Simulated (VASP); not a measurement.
Computed with PBE GGA, VASP's PBE PAW potentials (set 64) (plane waves; VASP 6.6.1).

The input files of a VASP run:

KPOINTS:
```
k-points along high-symmetry lines
15
Line-mode
Reciprocal
  0.000000   0.000000   0.000000 ! GAMMA
 -0.500000  -0.500000   0.000000 ! X

 -0.500000  -0.500000   0.000000 ! X
 -0.375000  -0.375000   0.250000 ! U

 -0.375000  -0.000000   0.375000 ! K
  0.000000   0.000000   0.000000 ! GAMMA

  0.000000   0.000000   0.000000 ! GAMMA
 -0.000000  -0.000000   0.500000 ! L

 -0.000000  -0.000000   0.500000 ! L
 -0.500000  -0.250000   0.250000 ! W

 -0.500000  -0.250000   0.250000 ! W
 -0.500000  -0.500000   0.000000 ! X
```

File POSCAR:
```
TiSe
1
   -0.0000000000     2.8749835808     2.8749835808
    2.8749835808     0.0000000000     2.8749835808
    2.8749835808     2.8749835808     0.0000000000
Ti Se
1 1
Direct
  0.0000000000   0.0000000000   0.0000000000
  0.2500000000   0.2500000000   0.2500000000
```

INCAR:
```
! general
SYSTEM =TiSe
PREC   =Accurate
ENCUT  =400   ! plane-wave cut-off (eV)
LREAL  =.FALSE.
LASPH  =.TRUE.
ICHARG =11   ! fixed density

! electronic loop
EDIFF  =1E-7
NELM   =100   ! most electronic steps
ALGO   =Normal
LMAXMIX=4

! smearing
ISMEAR =0
SIGMA  =0.05   ! width (eV)

! functional
GGA    =PE   ! PBE

! output
LWAVE  =.FALSE.
LCHARG =.FALSE.
LORBIT =11   ! lm-projected
```

POTCAR, in this order: Ti_sv Se (PBE.64 set). Program: vasp_std. Read from the step before: CHGCAR.

What VASP printed:

OUTCAR:
```
 ion  position               nearest neighbor table
   1  0.000  0.000  0.000-   2 2.49   2 2.49   2 2.49   2 2.49
   2  0.250  0.250  0.250-   1 2.49   1 2.49   1 2.49   1 2.49
  LATTYP: Found a face centered cubic cell.
 ALAT       =     5.7499671616
 Subroutine PRICEL returns:
 Original cell was already a primitive cell.
 Subroutine GETGRP returns: Found 24 space group operations
The static configuration has the point symmetry T_d .
The dynamic configuration has the point symmetry T_d .
 Subroutine INISYM returns: Found 24 space group operations
   k-points           NKPTS =     90   k-points in BZ     NKDIM =     90   number of bands    NBANDS=     13
   number of dos      NEDOS =    301   number of ions     NIONS =      2
   total plane-waves  NPLWV =  21952
   dimension x,y,z NGX =    28 NGY =   28 NGZ =   28
   dimension x,y,z NGXF=    56 NGYF=   56 NGZF=   56
   ions per type =               1   1
   PREC   = accura    normal or accurate (medium, high low for compatibility)
   ISTART =      0    job   : 0-new  1-cont  2-samecut
   ICHARG =     11    charge: 1-file 2-atom 10-const
   ISPIN  =      1    spin polarized calculation?
   LNONCOLLINEAR =      F non collinear calculations
   LSORBIT =      F    spin-orbit coupling
   INIWAV =      1    electr: 0-lowe 1-rand  2-diag
   ENCUT  =  400.0 eV  29.40 Ry    5.42 a.u.   6.63  6.63  6.63*2*pi/ulx,y,z
   NELM   =    100;   NELMIN=  2; NELMDL= -5     # of ELM steps
   EDIFF  = 0.1E-06   stopping-criterion for ELM
   LREAL  =      F    real-space projection
   NLSPLINE    = F    spline interpolate recip. space projectors
   LMAXMIX     =    4 max onsite mixed and CHGCAR
   VOSKOWN=      0    Vosko Wilk Nusair interpolation
   EDIFFG = 0.1E-05   stopping-criterion for IOM
   NSW    =      0    number of steps for IOM
   NBLOCK =      1;   KBLOCK =      1    inner block; outer block
   IBRION =     -1    ionic relax: 0-MD 1-quasi-New 2-CG
   NFREE  =      0    steps in history (QN), initial steepest desc. (CG)
   ISIF   =      2    stress and relaxation
   ISYM   =      2    0-nonsym 1-usesym 2-fastsym
   TEIN   =    0.0    initial temperature
   TEBEG  =    0.0;   TEEND  =   0.0 temperature during run
   SMASS  =  -3.00    Nose mass-parameter (am)
   PSTRESS=    0.0 pullay stress
   NELECT =      18.0000    total number of electrons
   EFERMI =   0.00;   METHOD = LEGACY
   ISMEAR =     0;   SIGMA  =   0.05  broadening in eV -4-tet -1-fermi 0-gaus
   IALGO  =     38    algorithm
   LDIAG  =      T    sub-space diagonalisation (order eigenvalues)
   IMIX   =      4    mixing-type and parameters
     AMIX     =   0.40;   BMIX     =  1.00
     AMIX_MAG =   1.60;   BMIX_MAG =  1.00
     AMIN     =   0.10
   GGA     = PE    functional components
   VOSKOWN =     0    Vosko Wilk Nusair interpolation
   LHFCALC =     F    Hartree Fock is set to
   LHFONE  =     F    Hartree Fock one center treatment
   AEXX    =    0.0000 exact exchange contribution
   IVDW    =     0    specifies the selected vdW correction
   LEPSILON=     F    determine dielectric tensor
   LRPA    =     F    only Hartree local field effects (RPA)
  energy-cutoff  :      400.00
  volume of cell :       47.53
      direct lattice vectors                 reciprocal lattice vectors
     0.000000000  2.874983581  2.874983581    -0.173914037  0.173914037  0.173914037
     2.874983581  0.000000000  2.874983581     0.173914037 -0.173914037  0.173914037
     2.874983581  2.874983581  0.000000000     0.173914037  0.173914037 -0.173914037
 k-point     1 :   0.0000 0.0000 0.0000  plane waves:     869
 k-point     2 :  -0.0357-0.0357 0.0000  plane waves:     881
 k-point     3 :  -0.0714-0.0714 0.0000  plane waves:     881
 k-point     4 :  -0.1071-0.1071 0.0000  plane waves:     889
 k-point     5 :  -0.1429-0.1429 0.0000  plane waves:     877
 k-point     6 :  -0.1786-0.1786 0.0000  plane waves:     869
 k-point     7 :  -0.2143-0.2143 0.0000  plane waves:     869
 k-point     8 :  -0.2500-0.2500 0.0000  plane waves:     849
 k-point     9 :  -0.2857-0.2857 0.0000  plane waves:     861
 k-point    10 :  -0.3214-0.3214 0.0000  plane waves:     866
...
```

### OSZICAR
```
       N       E                     dE             d eps       ncg     rms          rms(c)
DAV:   1     0.126418361528E+03    0.12642E+03   -0.80453E+03  2345   0.118E+03
DAV:   2    -0.208842437715E+01   -0.12851E+03   -0.12517E+03  2495   0.321E+02
DAV:   3    -0.120534813240E+02   -0.99651E+01   -0.97973E+01  3556   0.910E+01
DAV:   4    -0.123984966053E+02   -0.34502E+00   -0.34353E+00  2846   0.152E+01
DAV:   5    -0.124150833292E+02   -0.16587E-01   -0.16579E-01  3401   0.271E+00
DAV:   6    -0.124152752737E+02   -0.19194E-03   -0.19194E-03  2861   0.288E-01
DAV:   7    -0.124152797931E+02   -0.45194E-05   -0.45190E-05  3421   0.356E-02
DAV:   8    -0.124152798575E+02   -0.64444E-07   -0.64198E-07  2617   0.402E-03
   1 F= -.12415280E+02 E0= -.12411038E+02  d E =-.848339E-02
```

### OUTCAR
```
 val. band max:        5.5157927870   @ k =   0.0000   0.0000   0.1429

 cond. band min:       5.5176118961   @ k =  -0.0536   0.0000   0.0536



 k-point     1 :       0.0000    0.0000    0.0000
  band No.  band energies     occupation
      1     -52.1668      2.00000
      2     -28.4632      2.00000
      3     -28.4632      2.00000
      4     -28.4632      2.00000
      5      -9.2021      2.00000
      6       1.2908      2.00000
      7       1.2908      2.00000
      8       1.2908      2.00000
      9       5.5699      0.12999
     10       5.5699      0.12999
     11       6.4163      0.00000
     12       8.7087      0.00000
     13       8.7087      0.00000

 k-point     2 :      -0.0357   -0.0357    0.0000
  band No.  band energies     occupation
      1     -52.1669      2.00000
      2     -28.4637      2.00000
      3     -28.4634      2.00000
      4     -28.4634      2.00000
      5      -9.1930      2.00000
      6       1.2556      2.00000
      7       1.2933      2.00000
      8       1.2933      2.00000
      9       5.5512      0.32514
     10       5.5763      0.09038
     11       6.4756      0.00000
     12       8.6684      0.00000
     13       8.6796      0.00000

 k-point     3 :      -0.0714   -0.0714    0.0000
  band No.  band energies     occupation
      1     -52.1668      2.00000
      2     -28.4649      2.00000
      3     -28.4638      2.00000
      4     -28.4638      2.00000
      5      -9.1660      2.00000
      6       1.1567      2.00000
      7       1.3013      2.00000
      8       1.3013      2.00000
      9       5.4964      1.42783
     10       5.5951      0.02605
     11       6.6455      0.00000
     12       8.5534      0.00000
     13       8.5582      0.00000

 k-point     4 :      -0.1071   -0.1071    0.0000
  band No.  band energies     occupation
      1     -52.1667      2.00000
      2     -28.4670      2.00000
      3     -28.4645      2.00000
      4     -28.4645      2.00000
...
```

The density is held fixed in this step, so its total energy and stress have no physical meaning. The run is not spin-polarised, so these are the bands of the non-magnetic state; a magnetic state, which Ti's d electrons could favour, was not tried. In this state the crystal is a metal: the printed "val. band max" and "cond. band min" are only levels on either side of the Fermi level, not the edges of a gap. That Fermi level and the occupations were set from the k-points on these lines alone, so they can differ from those of a regular mesh over the whole zone.

The structure was generated: TiSe was put into the zinc blende type (F-43m), which need not be its known phase. It was relaxed first, which changed the volume by -30 %.
